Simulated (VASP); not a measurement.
The cell holds one K (bcc) (100) slab, with vacuum along c, ions free to move until forces fall under 0.03 eV/Å, no reconstruction beyond this cell, dipole correction on.

Data:

```
CELL_PARAMETERS angstrom
      5.28000     0.00000     0.00000
      0.00000     5.28000     0.00000
      0.00000     0.00000    25.56000
ATOMIC_POSITIONS crystal
  K  0.50000 0.00000 0.34507
  K  0.00000 0.50000 0.44836
  K  0.50000 0.00000 0.55164
  K  0.00000 0.50000 0.65493
```

Computed with PBE GGA, VASP's PBE PAW potentials (set 64) (plane waves; VASP). Settings: 400 eV cut-off, 5×5×1 Γ-centred mesh, first-order Methfessel-Paxton smearing of 0.10 eV, potentials K_sv.

Slab and bulk use different k-meshes, so the surface energy is good to a few per cent at best.

### Question
Predict its surface energy, work function, band gap (on the k-mesh).

### Answer

```json
{
 "surface_energy": "0.13 J/m²",
 "work_function": "2.34 eV",
 "band gap (on the k-mesh)": "none (metal, semimetal or under 0.01 eV)"
}
```

The cell is a thin slab with vacuum, built from K (bcc): (100) face.
